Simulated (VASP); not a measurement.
Input:

```xyz
3
Lattice="0.0000 3.0000 3.0000 3.0000 0.0000 3.0000 3.0000 3.0000 0.0000" Properties=species:S:1:pos:R:3 pbc="T T T"
Al     1.4673     1.5007     1.5087
Al     4.4924     4.5117     4.4916
Au     0.0403    -0.0123    -0.0003
```

The numbers are results of PBE GGA, VASP's PBE PAW potentials (set 64) (plane waves; VASP), not measurements. Numerical set-up: 300 eV cut-off, 8×8×8 Γ-centred mesh, Gaussian smearing of 0.10 eV, potentials Al Au.

At this cut-off the stress carries a Pulay error, which pulls relaxed volumes low.

### Question
Give the force on each atom (eV/Å).

### Answer

```tsv
atom	Fx	Fy	Fz
Al1	0.334	-0.054	-0.071
Al2	0.178	-0.119	0.070
Au3	-0.512	0.173	0.001
```

### Question
Give the stress tensor in GPa (positive for a compressed cell).

### Answer

```
 2.92  -0.47   0.23
-0.47   3.08   0.54
 0.23   0.54   3.10
```
The pressure is its mean diagonal, 3.03 GPa.

The structure is a typed AuAl2 crystal. The cell was not relaxed at this level, atoms are displaced from their ideal sites. The electron count is odd and the run is not spin-polarised, which forces a metal.
